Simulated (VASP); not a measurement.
# MgTi (P4/mmm) in VASP: single point with PBE

Aim: the single point of MgTi with PBE.

Program: VASP 6.6.1. These are calculated values, not measurements. Logs are shortened: lines on timing, memory, paths and dates and some standing lists are left out, and cuts for length are marked.

### Step 1. The cell of the first run

The structure is tetragonal, space group P4/mmm (No. 123). Conventional cell: a = 3.963 Å, b = 3.963 Å, c = 2.802 Å, α = 90.00°, β = 90.00°, γ = 90.00°. Within 3.7 Å of Mg (site symmetry 4/mmm) lie 4 Ti at 2.80 Å and 2 Mg at 2.80 Å. Within 3.7 Å of Ti (site symmetry 4/mmm) lie 4 Mg at 2.80 Å and 2 Ti at 2.80 Å.

### Step 2. Single point, PBE, collinear spin

The input, INCAR:

```
ALGO = Normal ; EDIFF = 1E-6
ENCUT = 600 ; GGA = PE
GGA_COMPAT = False ; ISIF = 2
ISMEAR = 0 ; ISPIN = 2
LASPH = True ; LCHARG = False
LMAXMIX = 4 ; LORBIT = 11
LREAL = False ; LWAVE = False
MAGMOM = 0 1 ; NBANDS = 18
NELM = 200 ; PREC = Accurate
SIGMA = 0.1
```

The input, KPOINTS:

```
k-points
0
Gamma
  4 4 6
```

The input, POSCAR:

```
MgTi
1.0
    3.9630506600      0.0000000000      0.0000000000
    0.0000000000      3.9630506600      0.0000000000
    0.0000000000      0.0000000000      2.8023000000
Mg Ti
1 1
Direct
    0.0000000000      0.0000000000      0.0000000000
    0.5000000000      0.5000000000      0.0000000000
```

Potentials or basis: VASP PAW PBE potentials, release 64 (Mg, Ti_sv).

Launch:

```sh
$ cat potpaw_PBE.64/Mg/POTCAR potpaw_PBE.64/Ti_sv/POTCAR > POTCAR
$ mpirun -np 1 vasp_std > vasp.out
```

OUTCAR:

```text
EDIFF = 1E-6
   ENCUT = 600
   GGA = PE
   ISIF = 2
   ISMEAR = 0
   ISPIN = 2
   LASPH = True
   LORBIT = 11
   LREAL = False
   NELM = 200
   PREC = Accurate

 ion  position               nearest neighbor table
   1  0.000  0.000  0.000-   2 2.80   2 2.80   2 2.80   2 2.80
   2  0.500  0.500  0.000-   1 2.80   1 2.80   1 2.80   1 2.80

  LATTYP: Found a simple tetragonal cell.
 ALAT       =     3.9630506600
 C/A-ratio  =     0.7071067822

  Lattice vectors:

 A1 = (   3.9630506600,   0.0000000000,   0.0000000000)
 A2 = (   0.0000000000,   3.9630506600,   0.0000000000)
 A3 = (   0.0000000000,   0.0000000000,   2.8023000000)

Analysis of symmetry for initial positions (statically):
=====================================================================
 Subroutine PRICEL returns:
 Original cell was already a primitive cell.

 Routine SETGRP: Setting up the symmetry group for a
 simple tetragonal supercell.

 Subroutine GETGRP returns: Found 16 space group operations
 (whereof 16 operations were pure point group operations)
 out of a pool of 16 trial point group operations.

The static configuration has the point symmetry D_4h.

Analysis of symmetry for dynamics (positions and initial velocities):
=====================================================================
 Subroutine PRICEL returns:
 Original cell was already a primitive cell.

 Routine SETGRP: Setting up the symmetry group for a
 simple tetragonal supercell.

 Subroutine GETGRP returns: Found 16 space group operations
 (whereof 16 operations were pure point group operations)
 out of a pool of 16 trial point group operations.

The dynamic configuration has the point symmetry D_4h.

Analysis of structural, dynamic, and magnetic symmetry:
=====================================================================
 Subroutine PRICEL returns:
 Original cell was already a primitive cell.

 Routine SETGRP: Setting up the symmetry group for a
 simple tetragonal supercell.

 Subroutine GETGRP returns: Found 16 space group operations
 (whereof 16 operations were pure point group operations)
 out of a pool of 16 trial point group operations.

The overall configuration has the point symmetry D_4h.

 Subroutine INISYM returns: Found 16 space group operations
 (whereof 16 operations are pure point group operations),
 and found     1 'primitive' translations

----------------------------------------------------------------------------------------

                                     Primitive cell

  volume of cell :      44.0123

[... 112 lines left out ...]
   GGA     = PE    functional components
   LHFCALC =     F    Hartree Fock is set to
   AEXX    =    0.0000 exact exchange contribution
   IVDW    =     0    specifies the selected vdW correction
   LEPSILON=     F    determine dielectric tensor
   LRPA    =     F    only Hartree local field effects (RPA)
 spin polarized calculation
 Gauss-broadening in eV      SIGMA  =   0.10
  energy-cutoff  :      600.00
  volume of cell :       44.01
 maximum number of plane-waves:      1512
 NGX is ok and might be reduce to    32
   NGX = 15   NGY = 15   NGZ = 11

 number of electron      13.9999993 magnetization       0.9316737

 Free energy of the ion-electron system (eV)
  ---------------------------------------------------
  ext. energy  EPLUGINS =         0.00000000
  ---------------------------------------------------
  free energy    TOTEN  =        -7.61323056 eV

  energy without entropy =       -7.60363253  energy(sigma->0) =       -7.60843155

 E-fermi :   4.2855     XC(G=0):  -9.4621

 val. band max:        4.2520315595   @ k =   0.5000   0.0000   0.3333
 cond. band min:       4.3448292561   @ k =   0.0000   0.0000   0.3333
 fundamental gap:      0.0927976965
 Fermi energy:         4.2855194703

 spin component 1

 k-point     1 :       0.0000    0.0000    0.0000
  band No.  band energies     occupation
      1     -53.0617      1.00000
      2     -29.3431      1.00000
      3     -29.3431      1.00000
      4     -29.0383      1.00000
      5      -1.9789      1.00000
      6       2.9043      1.00000
[... 480 lines left out ...]
      4     -29.3017      1.00000
      5       3.0508      1.00000
      6       3.0508      1.00000
[... 10 lines left out ...]
     17      11.7823      0.00000
     18      21.9363      0.00000
 Fermi energy:         4.2855194703

 spin component 2

 k-point     1 :       0.0000    0.0000    0.0000
  band No.  band energies     occupation
      1     -52.3915      1.00000
      2     -28.6598      1.00000
      3     -28.6598      1.00000
      4     -28.3944      1.00000
      5      -1.8022      1.00000
      6       3.5470      1.00000
[... 481 lines left out ...]
      5       3.4229      1.00000
      6       3.4229      1.00000
[... 10 lines left out ...]
     17      12.4011      0.00000
     18      22.0523      0.00000

------------------------ aborting loop because EDIFF is reached ----------------------------------------

  FORCE on cell =-STRESS in cart. coord.  units (eV):
  Direction    XX          YY          ZZ          XY          YZ          ZX
  --------------------------------------------------------------------------------------
  -------------------------------------------------------------------------------------
  Total        0.5690715      0.5690715     -2.1280801      0.0000000     -0.0000000     -0.0000000
  in kB       20.7158872     20.7158872    -77.4684179      0.0000000     -0.0000000     -0.0000000
  external PRESSURE =     -12.0122145 kB  Pullay stress =       0.0000000 kB

 VOLUME and BASIS-vectors are now :
 -----------------------------------------------------------------------------
  energy-cutoff  :      600.00
  volume of cell :       44.01
      direct lattice vectors                 reciprocal lattice vectors
     3.963050660  0.000000000  0.000000000     0.252330865  0.000000000  0.000000000
     0.000000000  3.963050660  0.000000000     0.000000000  0.252330865  0.000000000
     0.000000000  0.000000000  2.802300000     0.000000000  0.000000000  0.356849731

 POSITION                                       TOTAL-FORCE (eV/Angst)
 -----------------------------------------------------------------------------------
      0.00000      0.00000      0.00000         0.000000      0.000000      0.000000
      1.98153      1.98153      0.00000         0.000000      0.000000      0.000000
 -----------------------------------------------------------------------------------
    total drift:                                0.000000     -0.000000     -0.000000

  FREE ENERGIE OF THE ION-ELECTRON SYSTEM (eV)
  ---------------------------------------------------
  free  energy   TOTEN  =        -7.6132305646 eV

  energy  without entropy=       -7.6036325323  energy(sigma->0) =       -7.60843155

 total charge

# of ion       s       p       d       tot
------------------------------------------
    1        0.242   0.148   0.017   0.406
    2        2.206   6.031   1.942  10.179
--------------------------------------------------
tot          2.448   6.179   1.958  10.585

 magnetization (x)

# of ion       s       p       d       tot
------------------------------------------
    1        0.003   0.009   0.002   0.013
    2        0.010   0.009   0.702   0.722
--------------------------------------------------
tot          0.013   0.018   0.704   0.735
```

stdout:

```text
POSCAR found type information on POSCAR MgTi
 POSCAR found :  2 types and       2 ions
 scaLAPACK will be used
 LDA part: xc-table for (Slater+PW92), standard interpolation
 POSCAR, INCAR and KPOINTS ok, starting setup
 FFT: planning ... GRIDC
 FFT: planning ... GRID_SOFT
 FFT: planning ... GRID
 WAVECAR not read
 entering main loop
```

Wall time 45 s (1 thread of Intel Xeon 8481C, shared host); peak memory 0.2 GiB.

What came out:

```yaml
Free_energy: -7.6132 eV
Pressure: -1.2 GPa
Net_moment: 0.93 μB per cell
Site_moments: Mg +0.01; Ti +0.72 μB
Valence_electrons_inside_the_program's_atomic_spheres: Mg 0.41; Ti 10.18
```

Stress tensor (GPa, compression positive):
```
 2.07  0.00  0.00
 0.00  2.07  0.00
 0.00  0.00 -7.75
```

Levels at points of the mesh, in eV from the Fermi level:
Spin up:
```csv
k point,band 5,band 6,band 7,band 8,band 9,band 10
"(0.00, 0.00, 0.00)",-6.26,-1.38,-0.95,0.12,2.04,2.04
"(0.50, 0.00, 0.00)",-3.96,-3.76,-1.20,-0.66,1.19,1.89
"(0.50, 0.50, 0.00)",-3.26,-1.89,-1.43,-1.43,1.04,1.29
"(0.00, 0.00, 0.50)",-2.23,-1.43,-0.32,-0.32,0.20,0.59
"(0.50, 0.00, 0.50)",-1.95,-0.61,-0.14,0.21,0.86,1.27
"(0.50, 0.50, 0.50)",-1.23,-1.23,-0.73,1.60,1.65,1.96
```
Spin down:
| k point | band 2 | band 3 | band 4 | band 5 | band 6 | band 7 | band 8 | band 9 | band 10 | band 11 |
| --- | --- | --- | --- | --- | --- | --- | --- | --- | --- | --- |
| (0.00, 0.00, 0.00) | -32.95 | -32.95 | -32.68 | -6.09 | -0.74 | -0.50 | 1.10 | 2.55 | 2.55 | 2.96 |
| (0.50, 0.00, 0.00) | -32.96 | -32.94 | -32.68 | -3.88 | -3.46 | -0.38 | 0.15 | 1.60 | 2.40 | 2.58 |
| (0.50, 0.50, 0.00) | -32.96 | -32.96 | -32.68 | -2.95 | -1.29 | -1.29 | -1.11 | 1.65 | 1.67 | 2.42 |
| (0.00, 0.00, 0.50) | -33.15 | -32.89 | -32.89 | -1.86 | -1.36 | 0.16 | 0.16 | 0.50 | 1.62 | 4.85 |
| (0.50, 0.00, 0.50) | -33.15 | -32.91 | -32.89 | -1.70 | -0.21 | 0.36 | 1.09 | 1.17 | 1.51 | 2.11 |
| (0.50, 0.50, 0.50) | -33.15 | -32.90 | -32.90 | -0.86 | -0.86 | 0.06 | 1.87 | 1.96 | 2.45 | 2.98 |

Caveat: the k points lie up to 0.40 Å⁻¹ apart.
